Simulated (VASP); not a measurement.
All values below come from PBEsol GGA, VASP's PBE PAW potentials (set 64) (plane waves; VASP).

VASP input:

File POSCAR:
```
NbN(100) slab
1.0
  3.0953751466   0.0000000000   0.0000000000
  0.0000000000   3.0953751466   0.0000000000
  0.0000000000   0.0000000000  28.0899252529
N Nb
6 6
Cartesian
  0.0000000000   1.5476875733   8.5730732771
  0.0000000000   1.5476875733  12.9505791386
  1.5476875733   0.0000000000  10.7618121629
  0.0000000000   1.5476875733  17.3281130900
  1.5476875733   0.0000000000  15.1393461143
  1.5476875733   0.0000000000  19.5168519758
  1.5476875733   0.0000000000   8.5730732771
  0.0000000000   1.5476875733  10.7618121629
  1.5476875733   0.0000000000  12.9505791386
  0.0000000000   1.5476875733  15.1393461143
  1.5476875733   0.0000000000  17.3281130900
  0.0000000000   1.5476875733  19.5168519758
```

File KPOINTS:
```
Automatic mesh
0
Gamma
9 9 1
0 0 0
```

### INCAR
```
SYSTEM = NbN(100) slab
PREC = Normal
ENCUT = 450
EDIFF = 1E-5
NELM = 100
ALGO = Normal
LREAL = .FALSE.
LASPH = .TRUE.
ISMEAR = 1
SIGMA = 0.1
GGA = PS
LMAXMIX = 4
LWAVE = .TRUE.
LCHARG = .FALSE.
NELMIN = 4
LDIPOL = .TRUE.
IDIPOL = 3
DIPOL = 0.5 0.5 0.5
IBRION = 2
ISIF = 2
NSW = 50
EDIFFG = -0.03
```

POTCAR, in this order: N Nb_sv (PBE.64 set). Program: vasp_std.

Output of the run:

OSZICAR:
```
...
DAV:   2    -0.130106537720E+03   -0.78055E-01   -0.85964E-01  2560   0.505E+00    0.420E-01
DAV:   3    -0.130108703528E+03   -0.21658E-02   -0.48095E-02  2952   0.111E+00    0.328E-01
DAV:   4    -0.130109354269E+03   -0.65074E-03   -0.17942E-02  2976   0.747E-01    0.264E-01
DAV:   5    -0.130107974776E+03    0.13795E-02   -0.13385E-02  2656   0.742E-01    0.110E-01
DAV:   6    -0.130107779937E+03    0.19484E-03   -0.37156E-03  2680   0.408E-01    0.554E-02
DAV:   7    -0.130107725728E+03    0.54209E-04   -0.51092E-04  2736   0.166E-01    0.299E-02
DAV:   8    -0.130107711504E+03    0.14224E-04   -0.93160E-05  2576   0.587E-02    0.123E-02
DAV:   9    -0.130107710527E+03    0.97691E-06   -0.16119E-05  1456   0.278E-02
   8 F= -.13010771E+03 E0= -.13010873E+03  d E =-.147512E-01
       N       E                     dE             d eps       ncg     rms          rms(c)
DAV:   1    -0.130104361508E+03    0.33500E-02   -0.13000E+00  2096   0.628E+00    0.168E-01
DAV:   2    -0.130110303470E+03   -0.59420E-02   -0.65577E-02  2512   0.139E+00    0.115E-01
DAV:   3    -0.130110506522E+03   -0.20305E-03   -0.42939E-03  3032   0.336E-01    0.954E-02
DAV:   4    -0.130110465501E+03    0.41022E-04   -0.14009E-03  2856   0.227E-01    0.713E-02
DAV:   5    -0.130110389798E+03    0.75703E-04   -0.68533E-04  2584   0.172E-01    0.220E-02
DAV:   6    -0.130110387746E+03    0.20518E-05   -0.16049E-04  2632   0.852E-02    0.135E-02
DAV:   7    -0.130110384098E+03    0.36478E-05   -0.24991E-05  1640   0.398E-02
   9 F= -.13011038E+03 E0= -.13011138E+03  d E =-.174248E-01
       N       E                     dE             d eps       ncg     rms          rms(c)
DAV:   1    -0.130104123801E+03    0.62639E-02   -0.22816E+00  2024   0.870E+00    0.245E-01
DAV:   2    -0.130115529570E+03   -0.11406E-01   -0.13031E-01  2232   0.211E+00    0.188E-01
DAV:   3    -0.130116380732E+03   -0.85116E-03   -0.18609E-02  2936   0.718E-01    0.158E-01
DAV:   4    -0.130115706083E+03    0.67465E-03   -0.42848E-03  3104   0.405E-01    0.113E-01
DAV:   5    -0.130115673633E+03    0.32450E-04   -0.48355E-04  2760   0.154E-01    0.551E-02
DAV:   6    -0.130115675670E+03   -0.20370E-05   -0.30251E-04  2872   0.114E-01    0.203E-02
DAV:   7    -0.130115665847E+03    0.98223E-05   -0.95850E-05  2448   0.667E-02
  10 F= -.13011567E+03 E0= -.13011650E+03  d E =-.528175E-02
       N       E                     dE             d eps       ncg     rms          rms(c)
DAV:   1    -0.130114303856E+03    0.13718E-02   -0.37111E-01  2016   0.351E+00    0.100E-01
DAV:   2    -0.130116172683E+03   -0.18688E-02   -0.21450E-02  2272   0.848E-01    0.753E-02
DAV:   3    -0.130116309956E+03   -0.13727E-03   -0.29852E-03  2936   0.292E-01    0.625E-02
DAV:   4    -0.130116194747E+03    0.11521E-03   -0.74943E-04  3040   0.167E-01    0.428E-02
DAV:   5    -0.130116191301E+03    0.34453E-05   -0.75898E-05  2416   0.627E-02
  11 F= -.13011619E+03 E0= -.13011694E+03  d E =-.580720E-02
       N       E                     dE             d eps       ncg     rms          rms(c)
DAV:   1    -0.130109909615E+03    0.62851E-02   -0.22451E+00  2072   0.833E+00    0.229E-01
DAV:   2    -0.130120493974E+03   -0.10584E-01   -0.11858E-01  2328   0.187E+00    0.164E-01
DAV:   3    -0.130120595630E+03   -0.10166E-03   -0.87528E-03  2920   0.592E-01    0.141E-01
DAV:   4    -0.130120308269E+03    0.28736E-03   -0.40402E-03  2792   0.372E-01    0.965E-02
DAV:   5    -0.130120209084E+03    0.99185E-04   -0.87169E-04  2776   0.177E-01    0.380E-02
DAV:   6    -0.130120222111E+03   -0.13027E-04   -0.20256E-04  2680   0.765E-02    0.153E-02
DAV:   7    -0.130120221589E+03    0.52209E-06   -0.72529E-05  2176   0.549E-02
  12 F= -.13012022E+03 E0= -.13012101E+03  d E =-.403029E-02
       N       E                     dE             d eps       ncg     rms          rms(c)
DAV:   1    -0.130112286108E+03    0.79360E-02   -0.20598E+00  2080   0.799E+00    0.218E-01
DAV:   2    -0.130121965826E+03   -0.96797E-02   -0.10817E-01  2344   0.179E+00    0.155E-01
DAV:   3    -0.130122098429E+03   -0.13260E-03   -0.78632E-03  2920   0.557E-01    0.134E-01
DAV:   4    -0.130121828984E+03    0.26944E-03   -0.36869E-03  2776   0.356E-01    0.917E-02
DAV:   5    -0.130121738635E+03    0.90349E-04   -0.80380E-04  2776   0.170E-01    0.350E-02
DAV:   6    -0.130121752271E+03   -0.13637E-04   -0.15675E-04  2656   0.671E-02    0.138E-02
DAV:   7    -0.130121753767E+03   -0.14961E-05   -0.54522E-05  2024   0.475E-02
  13 F= -.13012175E+03 E0= -.13012255E+03  d E =-.556247E-02
       N       E                     dE             d eps       ncg     rms          rms(c)
DAV:   1    -0.130120672142E+03    0.10801E-02   -0.17260E+00  2040   0.534E+00    0.168E-01
DAV:   2    -0.130123812438E+03   -0.31403E-02   -0.36022E-02  2616   0.924E-01    0.115E-01
DAV:   3    -0.130123768607E+03    0.43830E-04   -0.22163E-03  2768   0.257E-01    0.797E-02
DAV:   4    -0.130123798580E+03   -0.29973E-04   -0.12343E-03  2840   0.198E-01    0.759E-02
DAV:   5    -0.130123643332E+03    0.15525E-03   -0.84758E-04  2400   0.173E-01    0.219E-02
DAV:   6    -0.130123652567E+03   -0.92343E-05   -0.11434E-04  2176   0.528E-02    0.102E-02
DAV:   7    -0.130123654145E+03   -0.15779E-05   -0.10805E-05  1496   0.204E-02
  14 F= -.13012365E+03 E0= -.13012478E+03  d E =-.190038E-02
       N       E                     dE             d eps       ncg     rms          rms(c)
DAV:   1    -0.130123634466E+03    0.18101E-04   -0.28142E-02  2024   0.681E-01    0.217E-02
DAV:   2    -0.130123687328E+03   -0.52862E-04   -0.59497E-04  2656   0.122E-01    0.160E-02
DAV:   3    -0.130123687074E+03    0.25320E-06   -0.40607E-05  1976   0.392E-02    0.110E-02
DAV:   4    -0.130123686564E+03    0.51028E-06   -0.22365E-05  1424   0.295E-02
  15 F= -.13012369E+03 E0= -.13012485E+03  d E =-.193280E-02
       N       E                     dE             d eps       ncg     rms          rms(c)
DAV:   1    -0.130121097512E+03    0.25896E-02   -0.72050E-01  2072   0.449E+00    0.136E-01
DAV:   2    -0.130124598752E+03   -0.35012E-02   -0.37593E-02  2584   0.997E-01    0.121E-01
DAV:   3    -0.130124296507E+03    0.30225E-03   -0.55702E-03  2904   0.464E-01    0.898E-02
DAV:   4    -0.130124131629E+03    0.16488E-03   -0.14136E-03  2576   0.215E-01    0.544E-02
DAV:   5    -0.130124129285E+03    0.23431E-05   -0.33034E-04  2736   0.114E-01    0.333E-02
DAV:   6    -0.130124116848E+03    0.12437E-04   -0.16142E-04  2616   0.829E-02    0.991E-03
DAV:   7    -0.130124117108E+03   -0.26004E-06   -0.21553E-05  1640   0.310E-02
  16 F= -.13012412E+03 E0= -.13012523E+03  d E =-.430544E-03
       N       E                     dE             d eps       ncg     rms          rms(c)
DAV:   1    -0.130124036303E+03    0.80546E-04   -0.24819E-02  2040   0.833E-01    0.255E-02
DAV:   2    -0.130124153267E+03   -0.11696E-03   -0.12586E-03  2608   0.183E-01    0.210E-02
DAV:   3    -0.130124146603E+03    0.66638E-05   -0.17311E-04  2160   0.820E-02    0.165E-02
DAV:   4    -0.130124140485E+03    0.61181E-05   -0.52565E-05  1624   0.444E-02
  17 F= -.13012414E+03 E0= -.13012527E+03  d E =-.453921E-03
       N       E                     dE             d eps       ncg     rms          rms(c)
DAV:   1    -0.130122695814E+03    0.14508E-02   -0.28584E-01  2120   0.305E+00    0.730E-02
DAV:   2    -0.130124327785E+03   -0.16320E-02   -0.17660E-02  2432   0.700E-01    0.528E-02
DAV:   3    -0.130124377773E+03   -0.49988E-04   -0.11065E-03  2976   0.178E-01    0.446E-02
DAV:   4    -0.130124361280E+03    0.16492E-04   -0.44125E-04  2648   0.122E-01    0.342E-02
DAV:   5    -0.130124347568E+03    0.13713E-04   -0.91664E-05  1976   0.612E-02    0.161E-02
DAV:   6    -0.130124348731E+03   -0.11631E-05   -0.38557E-05  1760   0.398E-02
  18 F= -.13012435E+03 E0= -.13012534E+03  d E =-.208246E-03
```

OUTCAR:
```
------------------------ aborting loop because EDIFF is reached ----------------------------------------
  FORCE on cell =-STRESS in cart. coord.  units (eV):
  Direction    XX          YY          ZZ          XY          YZ          ZX
  --------------------------------------------------------------------------------------
  Total      -10.6981329    -10.6981329     -0.8287818      0.0000000      0.0000000      0.0000000
  in kB      -63.6856236    -63.6856236     -4.9337098      0.0000000      0.0000000      0.0000000
  external PRESSURE =     -44.1016523 kB  Pullay stress =       0.0000000 kB
  volume of cell :      269.14
      direct lattice vectors                 reciprocal lattice vectors
     3.095375147  0.000000000  0.000000000     0.323062618  0.000000000  0.000000000
     0.000000000  3.095375147  0.000000000     0.000000000  0.323062618  0.000000000
     0.000000000  0.000000000 28.089925253     0.000000000  0.000000000  0.035599952
 POSITION                                       TOTAL-FORCE (eV/Angst)
 -----------------------------------------------------------------------------------
      0.00000      1.54769      8.35447         0.000000      0.000000      0.012948
      3.09538      1.54769     12.84533         0.000000     -0.000000     -0.017388
      1.54769      3.09538     10.78799        -0.000000     -0.000000     -0.017562
      3.09538      1.54769     17.30194         0.000000      0.000000      0.017562
      1.54769      0.00000     15.24460         0.000000     -0.000000      0.017388
      1.54769      0.00000     19.73545        -0.000000     -0.000000     -0.012948
      1.54769      0.00000      8.69311        -0.000000     -0.000000     -0.016632
      0.00000      1.54769     10.65796         0.000000      0.000000      0.003013
      1.54769      0.00000     13.05839         0.000000     -0.000000      0.002309
      0.00000      1.54769     15.03153         0.000000     -0.000000     -0.002309
      1.54769      3.09538     17.43196         0.000000     -0.000000     -0.003013
      0.00000      1.54769     19.39682         0.000000     -0.000000      0.016632
 -----------------------------------------------------------------------------------
    total drift:                                0.000000      0.000000     -0.000000
  FREE ENERGIE OF THE ION-ELECTRON SYSTEM (eV)
  ---------------------------------------------------
  free  energy   TOTEN  =      -130.1243487310 eV

  energy  without entropy=     -130.1273270983  energy(sigma->0) =     -130.12534152

 reached required accuracy - stopping structural energy minimisation
```
(Selected blocks of OUTCAR.)

**CONTCAR**
```
NbN(100) slab
   1.00000000000000
     3.0953751465999999    0.0000000000000000    0.0000000000000000
     0.0000000000000000    3.0953751465999999    0.0000000000000000
     0.0000000000000000    0.0000000000000000   28.0899252528999988
  N               Nb
     6     6
Direct
     0.0000000000000000    0.5000000000000000    0.2974188103178088
     1.0000000000000000    0.5000000000000000    0.4572930158050796
     0.5000000000000000    1.0000000000000000    0.3840517620454895
     1.0000000000000000    0.5000000000000000    0.6159482379545105
     0.5000000000000000    0.0000000000000000    0.5427069841949205
     0.5000000000000000    0.0000000000000000    0.7025811896821912
     0.5000000000000000    0.0000000000000000    0.3094741702347190
     0.0000000000000000    0.5000000000000000    0.3794230132161384
     0.5000000000000000    0.0000000000000000    0.4648780993717040
     0.0000000000000000    0.5000000000000000    0.5351219006282958
     0.5000000000000000    1.0000000000000000    0.6205769867838615
     0.0000000000000000    0.5000000000000000    0.6905258297652810
```

**OUTCAR**
```
 val. band max:        4.6221689294   @ k =   0.3333   0.0000   0.0000

 cond. band min:       4.6897936299   @ k =   0.2222   0.2222   0.0000


 Fermi energy:         4.6745213960

 k-point     1 :       0.0000    0.0000    0.0000
  band No.  band energies     occupation
      1     -51.3888      2.00000
      2     -51.3607      2.00000
      3     -51.3485      2.00000
      4     -51.2221      2.00000
      5     -51.1864      2.00000
      6     -51.1760      2.00000
      7     -27.9073      2.00000
      8     -27.8011      2.00000
      9     -27.7147      2.00000
     10     -27.4147      2.00000
     11     -27.4147      2.00000
     12     -27.3675      2.00000
     13     -27.3654      2.00000
     14     -27.3654      2.00000
     15     -27.3312      2.00000
     16     -27.3312      2.00000
     17     -27.1663      2.00000
     18     -27.0947      2.00000
     19     -27.0947      2.00000
     20     -27.0559      2.00000
     21     -27.0402      2.00000
     22     -27.0402      2.00000
     23     -27.0229      2.00000
     24     -27.0229      2.00000
     25     -12.5287      2.00000
     26     -12.1838      2.00000
     27     -11.8012      2.00000
     28     -11.7310      2.00000
     29     -11.0108      2.00000
     30     -10.9936      2.00000
     31      -2.7037      2.00000
     32      -1.7265      2.00000
     33      -1.2290      2.00000
     34      -0.2733      2.00000
     35      -0.2126      2.00000
     36       0.1064      2.00000
     37       0.1282      2.00000
     38       0.2600      2.00000
     39       0.2600      2.00000
     40       0.3881      2.00000
     41       0.4462      2.00000
     42       0.5307      2.00000
     43       0.5307      2.00000
     44       1.0857      2.00000
     45       1.0857      2.00000
     46       1.1288      2.00000
     47       1.1288      2.00000
     48       1.9014      2.00000
     49       1.9014      2.00000
     50       1.9069      2.00000
     51       1.9069      2.00000
...
```

Only the atoms were relaxed, with the cell held fixed (ISIF = 2), so a stress remains at the end. It is averaged over the whole cell, vacuum included, and isn't the pressure in a bulk crystal.

The cell is a thin slab with vacuum, built from NbN (rock salt, the cubic δ form, which competes with hexagonal ones): (100) face. On relaxing, the flat layers buckle right through to the middle: the spacings between Nb planes turn short and long in turn, and those between N planes do the opposite, while the layers as a whole stay almost evenly spaced. So the relaxed slab has no bulk-like rock-salt core, and its shifts aren't those of a surface on a thick crystal. It is a metal: the "val. band max" and "cond. band min" in OUTCAR are only the levels on this k-mesh next to the Fermi energy, and the space between them isn't a band gap.
